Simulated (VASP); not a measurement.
# Ca₅F₁₂: saddle point by the improved dimer method

Ca₅F₁₂, defect, 17 atoms in the cell. PBE, improved dimer method; PAW potentials Ca_sv, F (PBE set).

Path: a Ca atom hops into a neighbouring Ca vacancy; Charge of the cell: -2; Atoms free in the vibrations (from 0): 0, 8, 10, 11, 12.

## Input

INCAR.step1:
```
SYSTEM = Ca5F12
PREC = Accurate
ENCUT = 400
EDIFF = 1E-7
ISMEAR = 0
SIGMA = 0.05
LREAL = .FALSE.
LASPH = .TRUE.
NELM = 100
ALGO = Normal
LWAVE = .FALSE.
LCHARG = .FALSE.
ISYM = 0
NELECT = 136.0
KPAR = 8
IBRION = 2
NSW = 100
ISIF = 2
EDIFFG = -0.005
POTIM = 0.5
```

INCAR.step2, as INCAR.step1 but for:
```
- EDIFF = 1E-7
- EDIFFG = -0.005
+ EDIFF = 1E-6
+ EDIFFG = -0.02
```

INCAR.step3, as INCAR.step2 but for:
```
- IBRION = 2
- NSW = 100
- ISIF = 2
- POTIM = 0.5
+ IBRION = 44
+ NSW = 600
```

INCAR.step4, as INCAR.step3 but for:
```
- EDIFF = 1E-6
- IBRION = 44
- NSW = 600
- EDIFFG = -0.02
+ EDIFF = 1E-7
+ IBRION = 5
+ NFREE = 2
+ POTIM = 0.015
+ NSW = 1
```

KPOINTS:
```
k-points
0
Gamma
  4 4 4
```

POSCAR.step1:
```
Ca5F12
1.0
    0.0000000000      2.7310000000      2.7310000000
    5.4620000000      0.0000000000      5.4620000000
    8.1930000000      8.1930000000      0.0000000000
Ca F
5 12
Direct
    0.0000000000      0.0000000000      0.3333333333
    0.0000000000      0.0000000000      0.6666666667
    0.0000000000      0.5000000000      0.0000000000
    0.0000000000      0.5000000000      0.3333333333
    0.0000000000      0.5000000000      0.6666666667
    0.7500000000      0.3750000000      0.2500000000
    0.7500000000      0.3750000000      0.5833333333
    0.7500000000      0.3750000000      0.9166666667
    0.7500000000      0.8750000000      0.2500000000
    0.7500000000      0.8750000000      0.5833333333
    0.7500000000      0.8750000000      0.9166666667
    0.2500000000      0.1250000000      0.0833333333
    0.2500000000      0.1250000000      0.4166666667
    0.2500000000      0.1250000000      0.7500000000
    0.2500000000      0.6250000000      0.0833333333
    0.2500000000      0.6250000000      0.4166666667
    0.2500000000      0.6250000000      0.7500000000
```

POSCAR.step2:
```
Ca5F12
1.0
    0.0000000000      2.7310000000      2.7310000000
    5.4620000000      0.0000000000      5.4620000000
    8.1930000000      8.1930000000      0.0000000000
Ca F
5 12
Direct
    1.0000000000      0.0000000000      0.0000000000
    0.0000000000      0.0000000000      0.6666666667
    0.0000000000      0.5000000000      0.0000000000
    0.0000000000      0.5000000000      0.3333333333
    0.0000000000      0.5000000000      0.6666666667
    0.7500000000      0.3750000000      0.2500000000
    0.7500000000      0.3750000000      0.5833333333
    0.7500000000      0.3750000000      0.9166666667
    0.7500000000      0.8750000000      0.2500000000
    0.7500000000      0.8750000000      0.5833333333
    0.7500000000      0.8750000000      0.9166666667
    0.2500000000      0.1250000000      0.0833333333
    0.2500000000      0.1250000000      0.4166666667
    0.2500000000      0.1250000000      0.7500000000
    0.2500000000      0.6250000000      0.0833333333
    0.2500000000      0.6250000000      0.4166666667
    0.2500000000      0.6250000000      0.7500000000
```

POSCAR.step3:
```
Ca5F12                                  
1.0
    0.0000000000      2.7310000000      2.7310000000
    5.4620000000      0.0000000000      5.4620000000
    8.1930000000      8.1930000000      0.0000000000
Ca F
5 12
Direct
    0.4547006660      0.0095252460      0.1748916833
    0.9693053312      0.9995969584      0.6762187554
   -0.0391119552      0.5114268080      0.0044333121
    0.9713105438      0.4889398522      0.3514326206
   -0.0350798250      0.4977870199      0.6771750785
    0.7043966568      0.3908163303      0.2612238245
    0.7053025545      0.3742526848      0.6045812411
    0.6841113209      0.4165067374      0.9079017302
    0.8478247944      0.8214258256      0.2885451110
    0.7189228808      0.8704966548      0.6012634798
    0.7519965956      0.8651943174      0.9107025904
    0.1037516366      0.1833432887      0.0617751779
    0.2061158482      0.1257514771      0.4386721741
    0.2357331937      0.1293741139      0.7474898093
    0.2370720695      0.6077302902      0.0906525153
    0.2582801827      0.5843604382      0.4491141970
    0.2361343277      0.6254446035      0.7502891401

   -0.6505839612      0.0221092355      0.6533052044
    0.0174626026     -0.0220977851     -0.0201865701
    0.0362308201      0.0019163407     -0.0441000445
    0.0359792271      0.0021515432     -0.0443136764
    0.0543940774     -0.0040460286     -0.0381922310
    0.0182060447     -0.0800313873      0.0378548576
    0.0983670372      0.0337255785     -0.0759577192
    0.0096394997      0.0462810127     -0.0884761803
   -0.0614621857     -0.0359821616     -0.0063643876
    0.0823388766      0.0436678769     -0.0859943598
    0.1057160557     -0.0071294925     -0.0350009385
   -0.0631140966     -0.0363135738     -0.0058658103
    0.1075870061     -0.0070932023     -0.0350550301
    0.0821906160      0.0427745717     -0.0850051965
    0.0206302839     -0.0801948900      0.0380254992
    0.0087911722      0.0458896583     -0.0880535126
    0.0976269242      0.0343727037     -0.0766199044
```

POSCAR.step4:
```
Ca5F12
1.0
    0.0000000000      2.7310000000      2.7310000000
    5.4620000000      0.0000000000      5.4620000000
    8.1930000000      8.1930000000      0.0000000000
Ca F
5 12
Selective dynamics
Direct
    0.4791225950      0.0028217315      0.1756143056  T T T
    0.9728754282      0.9986835305      0.6749226460  F F F
    0.8521537749      0.5446577548      0.0024789805  F F F
    0.0821304352      0.4582998522      0.3510885132  F F F
    0.9700225697      0.4969873590      0.6779248996  F F F
    0.8330476432      0.3436257217      0.2295948535  F F F
    0.7459933652      0.3738777361      0.5990539903  F F F
    0.5589065755      0.4533417964      0.9252175517  F F F
    0.9407572175      0.8444595066      0.2884880193  T T T
    0.6997555591      0.8545672235      0.6090441258  F F F
    0.7436517428      0.8817755441      0.9171381200  T T T
    0.0244973804      0.1600465848      0.0606081498  T T T
    0.2005582605      0.1190118682      0.4311814119  T T T
    0.2462227314      0.1407729966      0.7422492700  F F F
    0.0898000805      0.6645168194      0.1241935509  F F F
    0.3750530428      0.5428855370      0.4325302323  F F F
    0.1962184202      0.6216410838      0.7550338203  F F F
```

POSCAR.step5:
```
Ca5F12
1.0
    0.0000000000      2.7310000000      2.7310000000
    5.4620000000      0.0000000000      5.4620000000
    8.1930000000      8.1930000000      0.0000000000
Ca F
5 12
Selective dynamics
Direct
    0.0086290734      0.0033915105      0.3253002830  T T T
    0.9913709245      0.9966084915      0.6746997173  F F F
    0.0000000018      0.4999999969      0.0000000007  F F F
    0.9956415564      0.5036539484      0.3337891975  F F F
    0.0043584443      0.4963460501      0.6662108028  F F F
    0.7169680219      0.3724788575      0.2736879198  F F F
    0.7570169306      0.3762920014      0.5778093667  F F F
    0.7329380409      0.4207173717      0.8975865193  F F F
    0.7279849684      0.8590833756      0.2752696792  T T T
    0.7547187619      0.8757306068      0.5797178936  F F F
    0.8000928225      0.8478667277      0.9013422776  T T T
    0.1999071978      0.1521332594      0.0986577181  T T T
    0.2452812303      0.1242694037      0.4202821047  T T T
    0.2720150133      0.1409166222      0.7247303344  F F F
    0.2670619505      0.5792826364      0.1024134809  F F F
    0.2429830730      0.6237079951      0.4221906332  F F F
    0.2830319887      0.6275211451      0.7263120712  F F F
```

Commands (each step's output is kept before the next begins):
```
cat potpaw_PBE.64/Ca_sv/POTCAR potpaw_PBE.64/F/POTCAR > POTCAR
cp INCAR.step1 INCAR
cp POSCAR.step1 POSCAR
mpirun -np 8 vasp_std > vasp.out
cp INCAR.step2 INCAR
cp POSCAR.step2 POSCAR
mpirun -np 8 vasp_std > vasp.out
# the block under the positions in POSCAR is the starting axis: the straight line between the two relaxed ends
cp INCAR.step3 INCAR
cp POSCAR.step3 POSCAR
mpirun -np 8 vasp_std > vasp.out
# POSCAR: the saddle point
cp INCAR.step4 INCAR
cp POSCAR.step4 POSCAR
mpirun -np 8 vasp_std > vasp.out
# POSCAR: the relaxed minimum
cp POSCAR.step5 POSCAR
mpirun -np 8 vasp_std > vasp.out
```

## Result

- Barrier (eV): 1.553
- Barrier with zero-point energies (eV): 1.519
- Imaginary frequency (cm⁻¹): 71
- Imaginary modes at the saddle: 1
- Attempt frequency (THz): 36.3
- Force evaluations of the dimer: 104
- Largest force left (eV/Å): 0.0152

Vibrations (cm⁻¹; a negative value is imaginary):

| Mode | Minimum | Saddle |
|---|---|---|
| 1 | 418 | 389 |
| 2 | 375 | 370 |
| 3 | 360 | 363 |
| 4 | 325 | 343 |
| 5 | 320 | 272 |
| 6 | 291 | 266 |
| 7 | 275 | 227 |
| 8 | 267 | 201 |
| 9 | 266 | 186 |
| 10 | 232 | 174 |
| 11 | 196 | 166 |
| 12 | 150 | 162 |
| 13 | 139 | 138 |
| 14 | 129 | 53 |
| 15 | 112 | -71 |

Harmonic rate, classical:

| Temperature (K) | Jumps per second |
|---|---|
| 300 | 3e-13 |
| 600 | 3.3 |
| 900 | 7.3e+04 |

The cell is CaF2 (18 atoms) with one Ca atom missing.

Limits: the cell holds 17 atoms, so the vacancy or interstitial meets its own images and the barrier isn't that of a lone defect; the cell is charged against a uniform background; the barrier compares two equally charged cells; the attempt frequency counts five atoms alone, the hopping one and four around it, while all others are held.

VASP 6.6.1 took 6565 s on 8 cores (Intel Xeon 6975P-C (Granite Rapids)), a shared host.
